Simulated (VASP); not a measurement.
These are PBE GGA, VASP's PBE PAW potentials (set 64) (plane waves; VASP 6.6.1) values and carry that method's errors.

A VASP calculation is set up with these files.

INCAR:
```
# general
SYSTEM = K
PREC   = Accurate
ENCUT  = 480   # plane-wave cut-off (eV)
LREAL  = .FALSE.   # projection in real space or not
LASPH  = .TRUE.

# electronic loop
EDIFF  = 1E-7   # SCF stop (eV)
NELM   = 100   # most electronic steps
ALGO   = Normal   # blocked Davidson

# smearing
ISMEAR = 1   # Methfessel-Paxton
SIGMA  = 0.1

# functional
GGA    = PE

# ions
ISIF   = 2

# output
LWAVE  = .FALSE.
LCHARG = .FALSE.
```

### KPOINTS
```
Automatic mesh
0
Gamma
10 10 10
0 0 0
```

POSCAR:
```
K
1
   -2.6268000000     2.6400000000     2.6268000000
    2.6268000000    -2.6400000000     2.6268000000
    2.6268000000     2.6400000000    -2.6268000000
K
1
Direct
  0.0000000000   0.0000000000   0.0000000000
```

POTCAR, in this order: K_sv (PBE.64 set). Program: vasp_std.

Output

OSZICAR:
```
       N       E                     dE             d eps       ncg     rms          rms(c)
DAV:   1     0.431612756763E+02    0.43161E+02   -0.35365E+03  1640   0.804E+02
DAV:   2     0.246527667783E+00   -0.42915E+02   -0.42663E+02  1640   0.207E+02
DAV:   3    -0.102558958839E+01   -0.12721E+01   -0.12689E+01  2808   0.325E+01
DAV:   4    -0.104313269687E+01   -0.17543E-01   -0.17557E-01  2456   0.309E+00
DAV:   5    -0.104335487870E+01   -0.22218E-03   -0.22218E-03  2864   0.212E-01    0.203E+00
DAV:   6    -0.104344207009E+01   -0.87191E-04   -0.14162E-03  2664   0.283E-01    0.126E+00
DAV:   7    -0.104381706937E+01   -0.37500E-03   -0.29353E-03  2576   0.404E-01    0.539E-02
DAV:   8    -0.104387482391E+01   -0.57755E-04   -0.13058E-04  2456   0.157E-01    0.184E-02
DAV:   9    -0.104388830805E+01   -0.13484E-04   -0.13296E-05  2432   0.314E-02    0.670E-03
DAV:  10    -0.104388747442E+01    0.83363E-06   -0.23873E-06  2656   0.142E-02    0.138E-03
DAV:  11    -0.104388745753E+01    0.16884E-07   -0.47712E-08  2336   0.267E-03
   1 F= -.10438875E+01 E0= -.10435425E+01  d E =-.103485E-02
```

### OUTCAR
```
------------------------ aborting loop because EDIFF is reached ----------------------------------------
  FORCE on cell =-STRESS in cart. coord.  units (eV):
  Direction    XX          YY          ZZ          XY          YZ          ZX
  --------------------------------------------------------------------------------------
  Total        0.0149477      0.0204511      0.0149477      0.0000000      0.0000000      0.0000000
  in kB        0.3286760      0.4496859      0.3286760      0.0000000      0.0000000      0.0000000
  external PRESSURE =       0.3690126 kB  Pullay stress =       0.0000000 kB
  volume of cell :       72.86
      direct lattice vectors                 reciprocal lattice vectors
    -2.626800000  2.640000000  2.626800000     0.000000000  0.189393939  0.190345668
     2.626800000 -2.640000000  2.626800000     0.190345668  0.000000000  0.190345668
     2.626800000  2.640000000 -2.626800000     0.190345668  0.189393939  0.000000000
 POSITION                                       TOTAL-FORCE (eV/Angst)
 -----------------------------------------------------------------------------------
      0.00000      0.00000      0.00000         0.000000      0.000000     -0.000000
 -----------------------------------------------------------------------------------
    total drift:                               -0.000000     -0.000000      0.000000
  FREE ENERGIE OF THE ION-ELECTRON SYSTEM (eV)
  ---------------------------------------------------
  free  energy   TOTEN  =        -1.0438874575 eV

  energy  without entropy=       -1.0428526045  energy(sigma->0) =       -1.04354251
```
(Selected blocks of OUTCAR.)

### OUTCAR
```
 val. band max:       -0.1036805634   @ k =   0.2000   0.3000  -0.0000

 cond. band min:      -0.0243603166   @ k =   0.4000  -0.4000   0.2000


 Fermi energy:        -0.1021261530

 k-point     1 :       0.0000    0.0000    0.0000
  band No.  band energies     occupation
      1     -32.2258      2.00000
      2     -15.6744      2.00000
      3     -15.6744      2.00000
      4     -15.6743      2.00000
      5      -2.2689      2.00000
      6       4.1960      0.00000
      7       4.1960      0.00000
      8       4.2208      0.00000

 k-point     2 :       0.1000    0.0000   -0.0000
  band No.  band energies     occupation
      1     -32.2254      2.00000
      2     -15.6811      2.00000
      3     -15.6767      2.00000
      4     -15.6743      2.00000
      5      -2.1439      2.00000
      6       3.9975      0.00000
      7       4.0495      0.00000
      8       4.3090      0.00000

 k-point     3 :       0.2000    0.0000   -0.0000
  band No.  band energies     occupation
      1     -32.2243      2.00000
      2     -15.6987      2.00000
      3     -15.6825      2.00000
      4     -15.6743      2.00000
      5      -1.7771      2.00000
      6       3.2869      0.00000
      7       3.7103      0.00000
      8       4.6050      0.00000

 k-point     4 :       0.3000    0.0000    0.0000
  band No.  band energies     occupation
      1     -32.2230      2.00000
      2     -15.7203      2.00000
      3     -15.6898      2.00000
      4     -15.6742      2.00000
      5      -1.1926      2.00000
      6       2.3724      0.00000
      7       3.3800      0.00000
      8       4.9626      0.00000

 k-point     5 :       0.4000    0.0000   -0.0000
  band No.  band energies     occupation
      1     -32.2219      2.00000
      2     -15.7376      2.00000
      3     -15.6956      2.00000
      4     -15.6742      2.00000
      5      -0.4314      2.00003
      6       1.4235     -0.00000
      7       3.1566      0.00000
...
```

The compound is K in the bcc structure. This cell was strained or had an atom moved on purpose.
